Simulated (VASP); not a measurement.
# PbC2 (Immm) in VASP: a series of runs

The runs below take PbC2 through single point, relaxation of cell and atoms, with PBE.

Program: VASP 6.6.1. These are calculated values, not measurements. Logs are shortened: lines on timing, memory, paths and dates and some standing lists are left out, and cuts for length are marked.

## (1) The cell of the first run

Symmetry: Immm, No. 71, orthorhombic system. The conventional cell has a = 4.006 Å, b = 4.908 Å, c = 5.789 Å, α = 90.00°, β = 90.00°, γ = 90.00°. Pb (site symmetry mmm) has 8 C at 2.71 to 2.96 Å within 3.6 Å. C (site symmetry m2m) has 1 C at 1.27 Å within 1.7 Å.

## (2) Single point, PBE

Input file INCAR:

```
SYSTEM = PbC2
PREC     = Accurate       ! precision mode
ENCUT    = 520            ! plane-wave cutoff, eV
EDIFF    = 1E-6           ! SCF threshold, eV
ISMEAR   = 0              ! smearing method
SIGMA    = 0.03           ! smearing width, eV
LREAL    = .FALSE.        ! projectors in reciprocal space
LASPH    = .TRUE.         ! aspherical terms in the spheres
NELM     = 60             ! most SCF steps
ALGO     = Normal         ! electronic algorithm
ISIF     = 2              ! what is computed and relaxed
LWAVE    = .FALSE.        ! write WAVECAR
LCHARG   = .TRUE.         ! write CHGCAR
GGA      = PE             ! functional
LELF     = .TRUE.         ! ELF
LVHAR    = .TRUE.       
NBANDS   = 18             ! bands
```

Input file KPOINTS:

```
regular mesh
0
G
  8 8 8
  0 0 0
```

Input file POSCAR:

```
PbC2
1.0
   -2.0027507147      2.4538647172      2.8943336593
    2.0027507147     -2.4538647172      2.8943336593
    2.0027507147      2.4538647172     -2.8943336593
Pb C
1 2
Direct
    0.0000000000      0.0000000000      0.0000000000
    0.3708128148      0.5000000000      0.8708128148
    0.6291871852      0.5000000000      0.1291871852
```

Potentials or basis: VASP PAW PBE potentials, release 64 (Pb_d, C).

Started as:

```sh
$ cat potpaw_PBE.64/Pb_d/POTCAR potpaw_PBE.64/C/POTCAR > POTCAR
$ mpirun -np 1 vasp_std > vasp.out
```

OUTCAR:

```text
SYSTEM = PbC2
   PREC = Accurate
   ENCUT = 520
   EDIFF = 1E-6
   ISMEAR = 0
   LREAL = .FALSE.
   LASPH = .TRUE.
   NELM = 60
   ISIF = 2
   GGA = PE

 ion  position               nearest neighbor table
   1  0.000  0.000  0.000-   3 2.71   2 2.71   2 2.71   3 2.71   3 2.96   2 2.96   2 2.96   3 2.96

   2  0.371  0.500  0.871-   3 1.27   1 2.71   1 2.71   1 2.96   1 2.96
   3  0.629  0.500  0.129-   2 1.27   1 2.71   1 2.71   1 2.96   1 2.96

  LATTYP: Found a body centered orthorhombic cell.
 ALAT       =     4.0055014294
 B/A-ratio  =     1.2252472058
 C/A-ratio  =     1.4451791918

  Lattice vectors:

 A1 = (  -2.0027507147,   2.4538647172,   2.8943336593)
 A2 = (   2.0027507147,  -2.4538647172,   2.8943336593)
 A3 = (   2.0027507147,   2.4538647172,  -2.8943336593)

Analysis of symmetry for initial positions (statically):
=====================================================================
 Subroutine PRICEL returns:
 Original cell was already a primitive cell.

 Routine SETGRP: Setting up the symmetry group for a
 body centered orthorhombic supercell.

 Subroutine GETGRP returns: Found  8 space group operations
 (whereof  8 operations were pure point group operations)
 out of a pool of  8 trial point group operations.

The static configuration has the point symmetry D_2h.

Analysis of symmetry for dynamics (positions and initial velocities):
=====================================================================
 Subroutine PRICEL returns:
 Original cell was already a primitive cell.

 Routine SETGRP: Setting up the symmetry group for a
 body centered orthorhombic supercell.

 Subroutine GETGRP returns: Found  8 space group operations
 (whereof  8 operations were pure point group operations)
 out of a pool of  8 trial point group operations.

The dynamic configuration has the point symmetry D_2h.

 Subroutine INISYM returns: Found  8 space group operations
 (whereof  8 operations are pure point group operations),
 and found     1 'primitive' translations

----------------------------------------------------------------------------------------

                                     Primitive cell

  volume of cell :      56.8966

  direct lattice vectors                    reciprocal lattice vectors
    -2.002750715  2.453864717  2.894333659     0.000000000  0.203760214  0.172751334
     2.002750715 -2.453864717  2.894333659     0.249656633  0.000000000  0.172751334
     2.002750715  2.453864717 -2.894333659     0.249656633  0.203760214  0.000000000

  length of vectors
     4.290644451  4.290644451  4.290644451     0.267135262  0.303597526  0.322252477

  position of ions in fractional coordinates (direct lattice)
     0.000000000  0.000000000  0.000000000
     0.370812815  0.500000000  0.870812815
     0.629187185  0.500000000  0.129187185

  ion indices of the primitive-cell ions
   primitive index   ion index
                 1           1
                 2           2
                 3           3

----------------------------------------------------------------------------------------

 KPOINTS: regular mesh

Automatic generation of k-mesh.
 Grid dimensions read from file:
 generate k-points for:    8    8    8

 Generating k-lattice:

  Cartesian coordinates                     Fractional coordinates (reciprocal lattice)
     0.000000000  0.025470027  0.021593917     0.125000000  0.000000000  0.000000000
     0.031207079  0.000000000  0.021593917     0.000000000  0.125000000  0.000000000
     0.031207079  0.025470027  0.000000000     0.000000000  0.000000000  0.125000000

  Length of vectors
     0.033391908  0.037949691  0.040281560

  Shift w.r.t. Gamma in fractional coordinates (k-lattice)
     0.000000000  0.000000000  0.000000000

 Subroutine IBZKPT returns following result:
 ===========================================

 Found     95 irreducible k-points:

 Following reciprocal coordinates:
            Coordinates               Weight
  0.000000  0.000000  0.000000      1.000000
  0.125000  0.000000  0.000000      4.000000
  0.250000  0.000000  0.000000      4.000000
  0.375000  0.000000 -0.000000      4.000000
  0.500000  0.000000  0.000000      2.000000
 -0.000000  0.125000  0.000000      4.000000
[... 16 lines left out ...]
  0.125000  0.375000  0.000000      8.000000
  0.250000  0.375000  0.000000      8.000000
 [... further k-points ...]
   k-points           NKPTS =     95   k-points in BZ     NKDIM =     95   number of bands    NBANDS=     18
   number of dos      NEDOS =    301   number of ions     NIONS =      3
   total plane-waves  NPLWV =  32768
   dimension x,y,z NGX =    32 NGY =   32 NGZ =   32
   dimension x,y,z NGXF=    64 NGYF=   64 NGZF=   64
   ions per type =               1   2
   NGX,Y,Z   is equivalent  to a cutoff of  12.40, 12.40, 12.40 a.u.
   NGXF,Y,Z  is equivalent  to a cutoff of  24.80, 24.80, 24.80 a.u.
 SYSTEM =  PbC2
   PREC   = accura    normal or accurate (medium, high low for compatibility)
   ISTART =      0    job   : 0-new  1-cont  2-samecut
   ICHARG =      2    charge: 1-file 2-atom 10-const
   ISPIN  =      1    spin polarized calculation?
   LNONCOLLINEAR =      F non collinear calculations
   LSORBIT =      F    spin-orbit coupling
   LASPH  =      T    aspherical Exc in radial PAW
   ENCUT  =  520.0 eV  38.22 Ry    6.18 a.u.   7.98  7.98  7.98*2*pi/ulx,y,z
   NELM   =     60;   NELMIN=  2; NELMDL= -5     # of ELM steps
   EDIFF  = 0.1E-05   stopping-criterion for ELM
   LREAL  =      F    real-space projection
   EDIFFG = 0.1E-04   stopping-criterion for IOM
   NSW    =      0    number of steps for IOM
   IBRION =     -1    ionic relax: 0-MD 1-quasi-New 2-CG
   NFREE  =      0    steps in history (QN), initial steepest desc. (CG)
   ISIF   =      2    stress and relaxation
   ISYM   =      2    0-nonsym 1-usesym 2-fastsym
   POTIM  = 0.5000    time-step for ionic-motion
   TEBEG  =    0.0;   TEEND  =   0.0 temperature during run
   PSTRESS=    0.0 pullay stress
   NELECT =      22.0000    total number of electrons
   NUPDOWN=      -1.0000    fix difference up-down
   EMIN   =  10.00;   EMAX   =-10.00  energy-range for DOS
   EFERMI =   0.00;   METHOD = LEGACY
   ISMEAR =     0;   SIGMA  =   0.03  broadening in eV -4-tet -1-fermi 0-gaus
   EFERMI_NEDOS =   21; number of points for ismear=-14 and -15
   IALGO  =     38    algorithm
   IMIX   =      4    mixing-type and parameters
     AMIX     =   0.40;   BMIX     =  1.00
     AMIX_MAG =   1.60;   BMIX_MAG =  1.00
  volume/ion in A,a.u.               =      18.97       127.99
  Fermi-wavevector in a.u.,A,eV,Ry     =   1.192670  2.253820 19.353772  1.422462
  Thomas-Fermi vector in A             =   2.328703
   LORBIT       =      0    0 simple, 1 ext, 2 COOP (PROOUT), +10 PAW based schemes
   GGA     = PE    functional components
   LHFCALC =     F    Hartree Fock is set to
   AEXX    =    0.0000 exact exchange contribution
   IVDW    =     0    specifies the selected vdW correction
   LEPSILON=     F    determine dielectric tensor
   LRPA    =     F    only Hartree local field effects (RPA)
 non-spin polarized calculation
 Gauss-broadening in eV      SIGMA  =   0.03
  energy-cutoff  :      520.00
  volume of cell :       56.90
 maximum number of plane-waves:      1553
   NGX = 15   NGY = 15   NGZ = 15

 number of electron      21.9999997 magnetization

 Free energy of the ion-electron system (eV)
  ---------------------------------------------------
  ext. energy  EPLUGINS =         0.00000000
  ---------------------------------------------------
  free energy    TOTEN  =       -18.50267174 eV

  energy without entropy =      -18.50256639  energy(sigma->0) =      -18.50261907

 E-fermi :   4.3886     XC(G=0):  -9.4363

 val. band max:        4.2957063299   @ k =   0.1250   0.0000   0.0000
 cond. band min:       4.4029171962   @ k =  -0.1250   0.3750   0.1250
 fundamental gap:      0.1072108662
 Fermi energy:         4.3886090184

 k-point     1 :       0.0000    0.0000    0.0000
  band No.  band energies     occupation
      1     -12.5351      2.00000
      2     -12.5049      2.00000
      3     -12.4741      2.00000
      4     -12.4544      2.00000
      5     -12.4438      2.00000
      6     -10.1164      2.00000
[... 10 lines left out ...]
     17      12.0927      0.00000
     18      13.5106      0.00000

 k-point     2 :       0.1250    0.0000    0.0000
  band No.  band energies     occupation
      1     -12.5312      2.00000
      2     -12.5081      2.00000
      3     -12.4720      2.00000
      4     -12.4549      2.00000
      5     -12.4426      2.00000
      6     -10.0562      2.00000
[... 10 lines left out ...]
     17      12.6799      0.00000
     18      13.8311      0.00000

 k-point     3 :       0.2500    0.0000    0.0000
  band No.  band energies     occupation
      1     -12.5228      2.00000
      2     -12.5150      2.00000
      3     -12.4696      2.00000
      4     -12.4559      2.00000
      5     -12.4373      2.00000
      6      -9.9001      2.00000
[... 10 lines left out ...]
     17      13.0455      0.00000
     18      14.7513      0.00000

 k-point     4 :       0.3750    0.0000   -0.0000
  band No.  band energies     occupation
      1     -12.5258      2.00000
      2     -12.5110      2.00000
      3     -12.4700      2.00000
      4     -12.4568      2.00000
      5     -12.4290      2.00000
      6      -9.7252      2.00000
[... 10 lines left out ...]
     17      13.0095      0.00000
     18      15.0066      0.00000

 k-point     5 :       0.5000    0.0000    0.0000
  band No.  band energies     occupation
      1     -12.5290      2.00000
      2     -12.5075      2.00000
      3     -12.4706      2.00000
      4     -12.4572      2.00000
      5     -12.4251      2.00000
      6      -9.6459      2.00000
[... 10 lines left out ...]
     17      12.8904      0.00000
     18      14.5956      0.00000

 k-point     6 :      -0.0000    0.1250    0.0000
  band No.  band energies     occupation
      1     -12.5305      2.00000
      2     -12.5046      2.00000
      3     -12.4752      2.00000
      4     -12.4496      2.00000
      5     -12.4473      2.00000
      6     -10.0438      2.00000
[... 10 lines left out ...]
     17      11.9364      0.00000
     18      12.8785      0.00000

 k-point     7 :       0.1250    0.1250    0.0000
  band No.  band energies     occupation
      1     -12.5243      2.00000
      2     -12.5089      2.00000
      3     -12.4726      2.00000
      4     -12.4499      2.00000
      5     -12.4447      2.00000
      6      -9.9452      2.00000
[... 10 lines left out ...]
     17      12.0924      0.00000
     18      14.0777      0.00000

 k-point     8 :       0.2500    0.1250    0.0000
  band No.  band energies     occupation
      1     -12.5195      2.00000
      2     -12.5129      2.00000
      3     -12.4720      2.00000
      4     -12.4505      2.00000
      5     -12.4403      2.00000
      6      -9.7761      2.00000
[... 10 lines left out ...]
     17      12.7005      0.00000
     18      15.1159      0.00000
[... 229 lines left out ...]
     17      12.9336      0.00000
     18      15.4758      0.00000

 k-point    20 :      -0.2500    0.2500    0.0000
  band No.  band energies     occupation
      1     -12.5329      2.00000
      2     -12.5243      2.00000
      3     -12.4716      2.00000
      4     -12.4656      2.00000
      5     -12.4231      2.00000
      6      -9.7903      2.00000
[... 10 lines left out ...]
     17      12.1168      0.00000
     18      14.5554      0.00000

 k-point    21 :      -0.1250    0.2500    0.0000
  band No.  band energies     occupation
      1     -12.5243      2.00000
      2     -12.5132      2.00000
      3     -12.4788      2.00000
      4     -12.4652      2.00000
      5     -12.4247      2.00000
      6      -9.8749      2.00000
[... 10 lines left out ...]
     17      11.6225      0.00000
     18      13.9538      0.00000

 k-point    22 :      -0.0000    0.3750    0.0000
  band No.  band energies     occupation
      1     -12.5246      2.00000
      2     -12.5129      2.00000
      3     -12.4828      2.00000
      4     -12.4609      2.00000
      5     -12.4011      2.00000
      6      -9.6630      2.00000
[... 10 lines left out ...]
     17      13.4329      0.00000
     18      15.4462      0.00000

 k-point    23 :       0.1250    0.3750    0.0000
  band No.  band energies     occupation
      1     -12.5241      2.00000
      2     -12.5165      2.00000
      3     -12.4807      2.00000
      4     -12.4623      2.00000
      5     -12.4017      2.00000
      6      -9.5830      2.00000
[... 10 lines left out ...]
     17      13.3999      0.00000
     18      14.9625      0.00000

 k-point    24 :       0.2500    0.3750    0.0000
  band No.  band energies     occupation
      1     -12.5401      2.00000
      2     -12.5103      2.00000
      3     -12.4760      2.00000
      4     -12.4733      2.00000
      5     -12.4027      2.00000
      6      -9.4822      2.00000
[... 10 lines left out ...]
     17      13.4166      0.00000
     18      14.3055      0.00000

 [... further k-points ...]
[... 5 lines left out ...]
  --------------------------------------------------------------------------------------
  -------------------------------------------------------------------------------------
  Total       -0.0087090      0.1213756     -0.0136359     -0.0000000      0.0000000      0.0000000
  in kB       -0.2452419      3.4178726     -0.3839798     -0.0000000      0.0000000      0.0000000
  external PRESSURE =       0.9295503 kB  Pullay stress =       0.0000000 kB

 VOLUME and BASIS-vectors are now :
 -----------------------------------------------------------------------------
  energy-cutoff  :      520.00
  volume of cell :       56.90
      direct lattice vectors                 reciprocal lattice vectors
    -2.002750715  2.453864717  2.894333659     0.000000000  0.203760214  0.172751334
     2.002750715 -2.453864717  2.894333659     0.249656633  0.000000000  0.172751334
     2.002750715  2.453864717 -2.894333659     0.249656633  0.203760214  0.000000000

 POSITION                                       TOTAL-FORCE (eV/Angst)
 -----------------------------------------------------------------------------------
      0.00000      0.00000      0.00000        -0.000000     -0.000000      0.000000
      2.00275      1.81985      0.00000         0.000000     -0.102627     -0.000000
      0.00000      0.63402      2.89433        -0.000000      0.102627     -0.000000
 -----------------------------------------------------------------------------------
    total drift:                               -0.000000     -0.000000     -0.000000

  FREE ENERGIE OF THE ION-ELECTRON SYSTEM (eV)
  ---------------------------------------------------
  free  energy   TOTEN  =       -18.5026717425 eV

  energy  without entropy=      -18.5025663937  energy(sigma->0) =      -18.50261907
```

Run time: 27 s. Hardware: 1 thread of Intel Xeon 6975P-C (Granite Rapids), shared host; peak memory 0.23 GiB.

Results:

| Item | Value |
| --- | --- |
| Free energy | -18.5027 eV |
| Pressure | 0.1 GPa |
| Largest force | 0.103 eV/Å |
| Band gap on the k mesh | zero (band 11 reaches 4.51 eV, above the bottom of band 12 at 4.15 eV) |

Forces in eV/Å, atoms in the order of the input:
```
Pb   0.000  0.000  0.000
C    0.000 -0.103  0.000
C    0.000  0.103  0.000
```

Stress tensor (GPa, compression positive):
```
-0.02  0.00  0.00
 0.00  0.34  0.00
 0.00  0.00 -0.04
```

Caveat: spin-orbit coupling is left out, which moves the levels of the heavy elements.

[end of part 1 of 2]
